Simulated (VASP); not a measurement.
```yaml
crystal:
  lattice:
    - [3.12512, 0.00000, 0.00000]
    - [-1.56256, 2.70643, 0.00000]
    - [0.00000, 0.00000, 4.47345]
  atoms:
    - { symbol: Ni, position: [0.00000, 0.00000, 0.00000] }
    - { symbol: H, position: [0.33333, 0.66667, 0.55907] }
    - { symbol: H, position: [0.66667, 0.33333, 0.44093] }
    - { symbol: O, position: [0.33333, 0.66667, 0.77512] }
    - { symbol: O, position: [0.66667, 0.33333, 0.22488] }
```

Level of theory: PBEsol GGA, VASP's PBE PAW potentials (set 64) (plane waves; VASP). Settings: 400 eV cut-off, 6×6×4 Γ-centred mesh, Fermi-Dirac smearing of 0.020 eV, potentials Ni H O.

At this cut-off the stress carries a Pulay error, which pulls relaxed volumes low. The run has a spin-polarised start. Other spin orders were not tried in this run.

**Question.** Predict the cell moment, energy per atom (σ→0), pressure.

**Answer.** 
- cell moment = 2.00 μB
- energy per atom (σ→0) = -528.2 kJ/mol of atoms
- pressure = -6.60 GPa

**Question.** Give the moment on each site (PAW-sphere projection).

**Answer.** 
```tsv
site	moment (μB)
Ni1	1.59
H2	0.00
H3	0.00
O4	0.17
O5	0.17
```

The absolute energy has meaning only against runs of the same code, potentials and settings.

The structure comes from a computed database's NiH2O2 entry (P-3m1); how it stands against other phases isn't given here. The cell was not relaxed at this level.
